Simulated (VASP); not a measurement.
HfSi₂ (space group Cmcm): the measured cell of entry 1538646 of the Crystallography Open Database is

Space group Cmcm (No. 63); a = 3.6720 Å, b = 14.5700 Å, c = 3.6410 Å, α = 90.00°, β = 90.00°, γ = 90.00°

```json
[
 {"atom": "Si", "site": "4c", "symmetry": "m2m", "x": "0.0000", "y": "0.5590", "z": "0.2500"},
 {"atom": "Si", "site": "4c", "symmetry": "m2m", "x": "0.0000", "y": "0.2500", "z": "0.2500"},
 {"atom": "Hf", "site": "4c", "symmetry": "m2m", "x": "0.0000", "y": "0.1060", "z": "0.7500"}
]
```
(The calculation used a cell of 6 atoms; values per cell refer to that cell.)

Calculation: PBE GGA with D3 dispersion (Becke-Johnson damping), VASP's PBE PAW potentials (set 64) (plane waves; VASP). Numerical set-up: 400 eV cut-off, 10×10×10 Γ-centred mesh, tetrahedra with Blöchl corrections, potentials Si Hf_pv.

The calculation is for a static lattice at zero pressure; the measurement, whose temperature isn't given here, holds thermal and zero-point expansion. The entry's conditions were not checked, so it may have been measured under pressure.

### Question
How far does the relaxed conventional cell lie from the measured one?

### Answer

```json
[
 {"": "a (Å)", "measured": "3.672", "computed": "3.637", "difference": "-0.9 %"},
 {"": "b (Å)", "measured": "14.570", "computed": "14.345", "difference": "-1.5 %"},
 {"": "c (Å)", "measured": "3.641", "computed": "3.636", "difference": "-0.1 %"},
 {"": "V (Å³/atom)", "measured": "16.23", "computed": "15.81", "difference": "-2.6 %"}
]
```

The structure comes from a measured HfSi2 entry (Cmcm) of the Crystallography Open Database, whose conditions weren't checked. It was relaxed first. Symmetry was kept, so distortions that lower it aren't found.
